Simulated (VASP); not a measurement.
Here is the system:

```yaml
crystal:
  lattice:
    - [3.58298, 0.00000, 0.00000]
    - [0.00000, 5.06709, 0.00000]
    - [0.00000, 0.00000, 25.68142]
  atoms:
    - { symbol: Zr, position: [0.00000, 0.00000, 0.33483] }
    - { symbol: Zr, position: [0.50000, 0.50000, 0.38668] }
    - { symbol: Zr, position: [0.00000, 0.00000, 0.47038] }
    - { symbol: Zr, position: [0.50000, 0.50000, 0.52962] }
    - { symbol: Zr, position: [0.00000, 0.00000, 0.61332] }
    - { symbol: Zr, position: [0.50000, 0.50000, 0.66517] }
    - { symbol: O, position: [0.50000, 0.24054, 0.32398] }
    - { symbol: O, position: [0.00000, 0.25314, 0.39539] }
    - { symbol: O, position: [0.00000, 0.74686, 0.39539] }
    - { symbol: O, position: [0.50000, 0.75946, 0.32398] }
    - { symbol: O, position: [0.50000, 0.24817, 0.46466] }
    - { symbol: O, position: [0.00000, 0.25183, 0.53534] }
    - { symbol: O, position: [0.00000, 0.74817, 0.53534] }
    - { symbol: O, position: [0.50000, 0.75183, 0.46466] }
    - { symbol: O, position: [0.50000, 0.24686, 0.60461] }
    - { symbol: O, position: [0.00000, 0.25946, 0.67602] }
    - { symbol: O, position: [0.00000, 0.74054, 0.67602] }
    - { symbol: O, position: [0.50000, 0.75314, 0.60461] }
```

Method: PBEsol GGA, VASP's PBE PAW potentials (set 64) (plane waves; VASP 6.6.1). Settings: PREC = Normal, LREAL = Auto, 450 eV cut-off, 6×4×1 Γ-centred mesh, Gaussian smearing of 0.050 eV, potentials Zr_sv O.

**Question.** What does the run give for the energy per atom (σ→0)?

**Answer.** 
```
Item                           Result
---------------------  --------------
energy per atom (σ→0)  -9.805 eV/atom
```

The absolute energy has meaning only against runs of the same code, potentials and settings.

The cell is a thin slab with vacuum, built from ZrO2 (fluorite, the high-temperature cubic form, which is unstable at 0 K; the monoclinic form is the stable one): (110) face.
